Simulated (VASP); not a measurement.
Level of theory: r2SCAN meta-GGA, VASP's PBE PAW potentials (set 64) (plane waves; VASP 6.6.1). Each cell was relaxed at this level, without spin-orbit coupling.

Question: Which of these comes out without a gap?
A. BAs, F-43m (216)
B. SiO2, P3_221 (154)
C. CaCl2, Pnnm (58)
D. Li, Im-3m (229)

Answer: D, Li, Im-3m (229). The others have gaps of 1.38 eV (BAs, F-43m (216)), 6.58 eV (SiO2, P3_221 (154)), 6.02 eV (CaCl2, Pnnm (58)).
